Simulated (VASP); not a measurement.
All values below come from PBE GGA, VASP's PBE PAW potentials (set 64) (plane waves; VASP).

A VASP calculation is set up with these files.

### POSCAR
```
RuSi
1.0
  4.5091411284   0.0000000000   0.0000000000
  0.0000000000   4.5091411284   0.0000000000
  0.0000000000   0.0000000000   4.5091411284
Si Ru
4 4
Cart
  0.7119897363   1.5425808279   2.9665603005
  2.9665603005   0.7119897363   1.5425808279
  3.7971513921   3.7971513921   3.7971513921
  1.5425808279   2.9665603005   0.7119897363
  3.8797080995   2.8840035931   1.6251375353
  1.6251375353   3.8797080995   2.8840035931
  0.6294330289   0.6294330289   0.6294330289
  2.8840035931   1.6251375353   3.8797080995
```

**INCAR**
```
# general
SYSTEM   =  RuSi
PREC     =  Accurate
ENCUT    =  500
LREAL    =  .FALSE.   # projection in real space or not
LASPH    =  .TRUE.

# electronic loop
EDIFF    =  1E-6   # SCF stop (eV)
NELM     =  100
ALGO     =  Normal
LMAXMIX  =  4   # l cut-off of mixed one-centre charges

# smearing
ISMEAR   =  0
SIGMA    =  0.05

# functional
GGA      =  PE   # PBE

# ions
IBRION   =  2
NSW      =  40   # most ionic steps
ISIF     =  3
EDIFFG   =  -0.02   # ionic stop
PSTRESS  =  450

# output
LWAVE    =  .FALSE.
LCHARG   =  .FALSE.
```

### KPOINTS
```
Automatic mesh
0
Gamma
5 5 5
0 0 0
```

POTCAR, in this order: Si Ru_pv (PBE.64 set). Program: vasp_std.

Problem. Predict the energy per atom (σ→0), without the pressure–volume term.

Solution. 
```json
{
  "energy per atom (σ→0)": "-7.741 eV/atom"
}
```

File OSZICAR:
```
...
DAV:   8    -0.619297329450E+02    0.90178E-01   -0.28808E-01  1057   0.316E+00    0.729E-01
DAV:   9    -0.619282638402E+02    0.14691E-02   -0.12008E-02  1187   0.565E-01    0.475E-01
DAV:  10    -0.619278714227E+02    0.39242E-03   -0.25024E-03  1081   0.313E-01    0.122E-01
DAV:  11    -0.619278337036E+02    0.37719E-04   -0.24522E-04  1099   0.100E-01    0.576E-02
DAV:  12    -0.619278372784E+02   -0.35748E-05   -0.96244E-06  1060   0.189E-02    0.131E-02
DAV:  13    -0.619278338847E+02    0.33937E-05   -0.18255E-06   579   0.888E-03    0.394E-03
DAV:  14    -0.619278337513E+02    0.13341E-06   -0.29047E-07   563   0.315E-03
   1 F= -.36177467E+02 E0= -.36177462E+02  d E =-.361775E+02
```

The compound is RuSi in the B20 structure. It was relaxed first under an external pressure of 45 GPa. With PSTRESS set, F and E0 in the last line of OSZICAR include the pressure–volume term.
